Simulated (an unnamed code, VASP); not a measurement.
# PtS2 (1T-PtS2 4 layers, AA): VASP beside the unnamed code

Wanted: the spread between two codes on one cell, functional and k mesh. The cell is taken from a series of runs on this material, whose earlier steps may have relaxed, scaled, displaced or heated it; both programs get it as it stands.

Program: the unnamed code. Level of theory: plane waves, with VASP 6.6.1 beside it; PBE with D3(BJ). Results are calculated unless marked as measured.

## 1. The structure

The cell holds 12 atoms: 8 S and 4 Pt. Its edges and angles: a = 3.572 Å, b = 3.572 Å, c = 34.566 Å, α = 90.0°, β = 90.0°, γ = 120.0°. Vacuum lies along c.

As a file:

```xyz
12
Lattice="3.5719 0.0000 0.0000 -1.7859 3.0933 0.0000 0.0000 0.0000 34.5658" Properties=species:S:1:pos:R:3
S     1.7859    1.0311    9.0000
S     0.0000    2.0622   11.4383
S     1.7859    1.0311   13.7258
S     0.0000    2.0622   16.1512
S     1.7859    1.0311   18.4146
S     0.0000    2.0622   20.8399
S     1.7859    1.0311   23.1274
S     0.0000    2.0622   25.5658
Pt    0.0000    0.0000   10.2354
Pt    0.0000    0.0000   14.9390
Pt    0.0000    0.0000   19.6268
Pt    0.0000    0.0000   24.3304
```

## 2. VASP: single point, PBE with D3(BJ)

A single point takes one fixed geometry, so differences don't come from the geometry; what else differs is listed under the comparison.

Lines of VASP's logs that name or quote its potential files are left out.

Contents of INCAR:

```
SYSTEM = PtS2
PREC = Accurate
ENCUT = 400
EDIFF = 1E-06
NELM = 120
ISMEAR = -1
SIGMA = 0.02585
LREAL = .FALSE.
ALGO = Normal
GGA = PE
IVDW = 12
NBANDS = 56
LASPH = .TRUE.
LORBIT = 11
LWAVE = .FALSE.
LCHARG = .FALSE.
ISIF = 2
LDIPOL = .TRUE.
IDIPOL = 3
DIPOL = 0.5 0.5 0.5
LVHAR = .TRUE.
GGA_COMPAT = .FALSE.
EFERMI = MIDGAP
NELMDL = -8
KPAR = 2
```

Contents of POSCAR:

```
PtS2
1.0
    3.5718714891      0.0000000000      0.0000000000
   -1.7859357445      3.0933314486      0.0000000000
    0.0000000000      0.0000000000     34.5657714774
S Pt
8 4
Direct
    0.6666666667      0.3333333333      0.2603731847
    0.3333333333      0.6666666667      0.3309149464
    0.6666666667      0.3333333333      0.3970935161
    0.3333333333      0.6666666667      0.4672585223
    0.6666666667      0.3333333333      0.5327414777
    0.3333333333      0.6666666667      0.6029064839
    0.6666666667      0.3333333333      0.6690850536
    0.3333333333      0.6666666667      0.7396268153
    0.0000000000      0.0000000000      0.2961123792
    0.0000000000      0.0000000000      0.4321897128
    0.0000000000      0.0000000000      0.5678102872
    0.0000000000      0.0000000000      0.7038876208
```

Contents of KPOINTS:

```
Automatic mesh
0
Gamma
18 18 1
0 0 0
```

PAW data sets: S and Pt (PBE family, release 64).

On the command line:

```
mpirun -np 2 vasp_std
```

Numbers of over 12 decimals in the logs are rounded to 6 here.

What it wrote:

```text
[banner, memory and clock lines left out]
running    2 mpi-ranks, on    1 nodes
 distrk:  each k-point on    1 cores,    2 groups
 distr:  one band on    1 cores,    1 groups

 POSCAR found type information on POSCAR S Pt
 POSCAR found :  2 types and      12 ions
 LDA part: xc-table for (Slater+PW92), standard interpolation
 POSCAR, INCAR and KPOINTS ok, starting setup
 FFT: planning ... GRIDC
 FFT: planning ... GRID_SOFT
 FFT: planning ... GRID
 WAVECAR not read
 entering main loop
       N       E                     dE             d eps       ncg     rms          rms(c)
DAV:   1     0.558546104056E+03    0.55855E+03   -0.33049E+04  4168   0.108E+03
DAV:   2    -0.125495183475E+02   -0.57110E+03   -0.54570E+03  5344   0.243E+02
DAV:   3    -0.647607366731E+02   -0.52211E+02   -0.50459E+02  4800   0.755E+01
DAV:   4    -0.666360162158E+02   -0.18753E+01   -0.18614E+01  5312   0.154E+01
DAV:   5    -0.666958321375E+02   -0.59816E-01   -0.59778E-01  5272   0.266E+00
DAV:   6    -0.666979620016E+02   -0.21299E-02   -0.21296E-02  5528   0.519E-01
DAV:   7    -0.666980389294E+02   -0.76928E-04   -0.76922E-04  5328   0.918E-02
DAV:   8    -0.666980427727E+02   -0.38433E-05   -0.38431E-05  4968   0.190E-02    0.357E+01
DAV:   9    -0.624011767778E+02    0.42969E+01   -0.28868E+01  4592   0.313E+01    0.249E+01
DAV:  10    -0.616813151072E+02    0.71986E+00   -0.79930E+00  4480   0.181E+01    0.867E+00
DAV:  11    -0.614704420649E+02    0.21087E+00   -0.60925E-01  4704   0.398E+00    0.252E+00
DAV:  12    -0.614155821998E+02    0.54860E-01   -0.20221E-01  4640   0.269E+00    0.549E-01
DAV:  13    -0.614180386146E+02   -0.24564E-02   -0.23768E-02  4864   0.618E-01    0.525E-01
DAV:  14    -0.614184334413E+02   -0.39483E-03   -0.16462E-03  4936   0.208E-01    0.250E-01
[...]
DAV:  20    -0.614183938323E+02   -0.18370E-05   -0.40385E-07  2920   0.366E-03    0.144E-02
DAV:  21    -0.614183988396E+02   -0.50074E-05   -0.17319E-06  3160   0.445E-03    0.272E-03
DAV:  22    -0.614184007991E+02   -0.19594E-05   -0.20154E-07  2936   0.187E-03    0.315E-03
DAV:  23    -0.614184019620E+02   -0.11629E-05   -0.94444E-08  2832   0.979E-04    0.706E-04
DAV:  24    -0.614184032597E+02   -0.12977E-05   -0.40545E-08  2872   0.590E-04    0.986E-04
DAV:  25    -0.614184049610E+02   -0.17013E-05   -0.55276E-08  2848   0.645E-04    0.308E-04
DAV:  26    -0.614184062296E+02   -0.12686E-05   -0.48577E-08  2824   0.359E-04    0.247E-04
DAV:  27    -0.614184067374E+02   -0.50780E-06   -0.18799E-08  2768   0.251E-04
   1 F= -.66248304E+02 E0= -.66248301E+02  d E =-.694168E-05
```

From OUTCAR (step 2):

```text
ion  position               nearest neighbor table
   1  0.667  0.333  0.260-   9 2.40   9 2.40   9 2.40
   2  0.333  0.667  0.331-   9 2.39   9 2.39   9 2.39
   3  0.667  0.333  0.397-  10 2.39  10 2.39  10 2.39
   4  0.333  0.667  0.467-  10 2.39  10 2.39  10 2.39
   5  0.667  0.333  0.533-  11 2.39  11 2.39  11 2.39
   6  0.333  0.667  0.603-  11 2.39  11 2.39  11 2.39
   7  0.667  0.333  0.669-  12 2.39  12 2.39  12 2.39
   8  0.333  0.667  0.740-  12 2.40  12 2.40  12 2.40
   9  0.000  0.000  0.296-   2 2.39   2 2.39   2 2.39   1 2.40   1 2.40   1 2.40
  10  0.000  0.000  0.432-   4 2.39   4 2.39   4 2.39   3 2.39   3 2.39   3 2.39
  11  0.000  0.000  0.568-   5 2.39   5 2.39   5 2.39   6 2.39   6 2.39   6 2.39
  12  0.000  0.000  0.704-   7 2.39   7 2.39   7 2.39   8 2.40   8 2.40   8 2.40

  LATTYP: Found a hexagonal cell.
 ALAT       =     3.5718714891
 C/A-ratio  =     9.6772158749

 Subroutine GETGRP returns: Found 12 space group operations
 (whereof 12 operations were pure point group operations)

The static configuration has the point symmetry D_3d.

 Found     37 irreducible k-points:

   k-points           NKPTS =     37   k-points in BZ     NKDIM =     37   number of bands    NBANDS=     56

   dimension x,y,z NGX =    24 NGY =   24 NGZ =  240
   dimension x,y,z NGXF=    48 NGYF=   48 NGZF=  480

   ENCUT  =  400.0 eV  29.40 Ry    5.42 a.u.   5.82  5.82 56.37*2*pi/ulx,y,z

   NELECT =      88.0000    total number of electrons

 k-points in reciprocal lattice and weights: Automatic mesh
   0.00000000  0.00000000  0.00000000       0.003
   0.05555556  0.00000000  0.00000000       0.019
   0.11111111  0.00000000  0.00000000       0.019
   0.16666667  0.00000000  0.00000000       0.019
   0.22222222  0.00000000  0.00000000       0.019
   0.27777778 -0.00000000  0.00000000       0.019
   0.33333333  0.00000000  0.00000000       0.019
   0.38888889  0.00000000  0.00000000       0.019
   0.44444444  0.00000000  0.00000000       0.019
[...]
0.33333333  0.27777778  0.00000000       0.037
   0.33333333  0.33333333  0.00000000       0.006

 dipolmoment           0.000000      0.000000      0.000000 electrons x Angstroem

 average (electrostatic) potential at core
       1 -90.4684       2 -90.6958       3 -90.6910       4 -90.7024       5 -90.7024
       6 -90.6910       7 -90.6958       8 -90.4684       9 -73.5082      10 -73.5548
      11 -73.5548      12 -73.5082

 E-fermi :   1.9652

 k-point     1 :       0.0000    0.0000    0.0000
  band No.  band energies     occupation
    ...
     40       0.4233      2.00000
     41       0.4233      2.00000
     42       0.6759      2.00000
     43       1.2067      2.00000
     44       1.7673      1.99905
     45       3.3234      0.00000
     46       3.3234      0.00000
     47       3.6324      0.00000
     48       3.6324      0.00000
     49       3.9484      0.00000
    ...

 k-point     2 :       0.0556    0.0000    0.0000
  band No.  band energies     occupation
    ...
     40       0.4459      2.00000
     41       0.4537      2.00000
     42       0.9819      2.00000
     43       1.3656      2.00000
     44       1.7526      1.99947
     45       3.1842      0.00000
     46       3.2529      0.00000
     47       3.4418      0.00000
     48       3.5760      0.00000
     49       3.7489      0.00000
    ...

 k-point     3 :       0.1111    0.0000    0.0000
  band No.  band energies     occupation
    ...
     40       0.4933      2.00000
     41       0.4979      2.00000
     42       1.3535      2.00000
     43       1.4449      2.00000
     44       1.6640      1.99998
     45       2.9743      0.00000
     46       3.0895      0.00000
     47       3.1427      0.00000
     48       3.3045      0.00000
     49       3.4388      0.00000
    ...

 Edisp (eV)   -4.82990

  Total      -0.70536    -0.70536    -0.40022    -0.00000     0.00000     0.00000
  in kB      -2.95907    -2.95907    -1.67897    -0.00000     0.00000     0.00000
  external pressure =       -2.53 kB  Pullay stress =        0.00 kB

  energy-cutoff  :      400.00
  volume of cell :      381.92
      direct lattice vectors                 reciprocal lattice vectors
     3.571871489  0.000000000  0.000000000     0.279965280  0.161638030  0.000000000
    -1.785935744  3.093331449  0.000000000     0.000000000  0.323276059  0.000000000
     0.000000000  0.000000000 34.565771477     0.000000000  0.000000000  0.028930354

 POSITION                                       TOTAL-FORCE (eV/Angst)
 -----------------------------------------------------------------------------------
      1.78594      1.03111      9.00000        -0.000000     -0.000000      0.039351
     -0.00000      2.06222     11.43833        -0.000000     -0.000000     -0.039424
      1.78594      1.03111     13.72584         0.000000      0.000000      0.040992
     -0.00000      2.06222     16.15115         0.000000     -0.000000     -0.042323
      1.78594      1.03111     18.41462        -0.000000      0.000000      0.042323
     -0.00000      2.06222     20.83993         0.000000     -0.000000     -0.040992
      1.78594      1.03111     23.12744         0.000000      0.000000      0.039424
     -0.00000      2.06222     25.56577         0.000000     -0.000000     -0.039351
      0.00000      0.00000     10.23535        -0.000000      0.000000     -0.007453
      0.00000      0.00000     14.93897        -0.000000     -0.000000      0.000055
      0.00000      0.00000     19.62680        -0.000000     -0.000000     -0.000055
      0.00000      0.00000     24.33042         0.000000     -0.000000      0.007453
 -----------------------------------------------------------------------------------
    total drift:                               -0.000000     -0.000000      0.000000

  FREE ENERGIE OF THE ION-ELECTRON SYSTEM (eV)
  ---------------------------------------------------
  free  energy   TOTEN  =       -66.2483041438 eV

  energy  without entropy=      -66.2482972021  energy(sigma->0) =      -66.24830067

 vacuum level on the upper side and lower side of the slab         7.051         7.051

 total charge
# of ion       s       p       d       tot
------------------------------------------
    1        1.360   2.274   0.000   3.634
    2        1.366   2.262   0.000   3.628
    3        1.367   2.263   0.000   3.630
    4        1.367   2.263   0.000   3.630
    5        1.367   2.263   0.000   3.630
    6        1.367   2.263   0.000   3.630
    7        1.366   2.262   0.000   3.628
    8        1.360   2.274   0.000   3.634
    9        0.692   0.772   7.971   9.434
   10        0.695   0.776   7.983   9.455
   11        0.695   0.776   7.983   9.455
   12        0.692   0.772   7.971   9.434
--------------------------------------------------
tot         13.693  21.220  31.907  66.821

[... 3 further parts left out ...]
```

[end of part 1 of 2]

[Lines on the potential files, build, host, timing and source positions are cut from VASP's logs without a mark.]

[Logs are printed without paths, hosts, clocks, repeated set-up lines and the standing remarks that a program may print on its own settings, such as how far it seeks lower states.]

[Hosts, paths, dates, database ids (printed as entryN), source tags and the programs' standing remarks are cut or masked in the printed files.]

[VASP runs that did not converge can be left out without a line of their own.]
